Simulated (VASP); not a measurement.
P (black) is relaxed at rising pressure, each step from the one before. Symmetry mostly holds the structure type, and other phases were not tried. The mesh follows the cell, and a change of mesh leaves a small step in the series.

Space group Cmce (No. 64); a = 3.315 Å, b = 11.139 Å, c = 4.546 Å, α = 90.00°, β = 90.00°, γ = 90.00°

| atom | site | symmetry | x | y | z |
|---|---|---|---|---|---|
| P | 8f | m.. | 0.0000 | 0.0950 | 0.0863 |
(The calculation used a cell of 4 atoms; values per cell refer to that cell.)

Calculation: PBE GGA, VASP's PBE PAW potentials (set 64) (plane waves; VASP). Settings: 500 eV cut-off, 7×7×5 Γ-centred mesh, Gaussian smearing of 0.050 eV at 0 GPa (under pressure: the meshes in the table and first-order Methfessel–Paxton smearing of 0.1 eV), potentials P.

Without a dispersion term in the relaxation, distances and binding between the weakly bound layers, chains or molecules are unreliable, and so is what depends on them.

```json
[
 {"P (GPa)": "0", "V (Å³/atom)": "20.98", "H − H(0) (eV/atom)": "0.000", "space group": "Cmce", "k-mesh": "7×7×5"},
 {"P (GPa)": "5", "V (Å³/atom)": "16.98", "H − H(0) (eV/atom)": "0.579", "space group": "Cmce", "k-mesh": "10×10×8"},
 {"P (GPa)": "10", "V (Å³/atom)": "15.32", "H − H(0) (eV/atom)": "1.080", "space group": "Cmce", "k-mesh": "10×10×8"},
 {"P (GPa)": "30", "V (Å³/atom)": "12.32", "H − H(0) (eV/atom)": "2.784", "space group": "Cmce", "k-mesh": "10×10×9"},
 {"P (GPa)": "45", "V (Å³/atom)": "11.45", "H − H(0) (eV/atom)": "3.888", "space group": "Fmmm", "k-mesh": "10×10×10"}
]
```

Pressures at which the relaxation failed are left out.
